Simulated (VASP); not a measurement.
## CsSe2: single point with PBE

Crystal: CsSe2.

```
CELL_PARAMETERS angstrom
0.00000 3.99453 3.99453
3.99453 0.00000 3.99453
3.99453 3.99453 0.00000
ATOMIC_POSITIONS crystal
Cs 0.00000 0.00000 0.00000
Se 0.25000 0.25000 0.25000
Se 0.75000 0.75000 0.75000
```

The cell was built by a generator and needn't be a form met in nature.

The cell isn't the ideal one: species swapped into the Li2Te type (Fm-3m, No. 225).

| Property | Result |
| --- | --- |
| Program | VASP 6.6.1 |
| Task | single point |
| Functional | PBE |
| Potentials or basis | VASP PAW PBE potentials, release 64 (Cs_sv, Se) |
| Cutoff | 520 eV |
| k mesh | 10 × 10 × 10 |
| Occupations | gaussian, width 0.1 eV |
| Spin | no spin polarisation |
| Dipole correction | no |
| Further INCAR settings | ALGO = Fast; EDIFF = 1e-06; NBANDS = 18 |

* Pressure: 0.1 GPa
* Band gap on the k mesh: none (metal or under the smearing width)

Levels at points of the mesh, in eV from the Fermi level:
```
           k point  band 8  band 9  band 10  band 11  band 12  band 13
(0.00, 0.00, 0.00)   -1.42   -1.42     0.24     0.24     0.24     4.81
(0.50, 0.00, 0.00)   -0.93   -0.74    -0.51    -0.24    -0.24     6.46
(0.50, 0.50, 0.00)   -0.81   -0.81     0.10     0.10     0.43     5.23
```

It took 85 s on 1 thread of Intel(R) Xeon(R) Platinum 8375C CPU @ 2.90GHz (Ice Lake), with other jobs on the host, peak memory 0.31 GiB.

The run has no spin-orbit coupling, so splittings on Cs are missing.
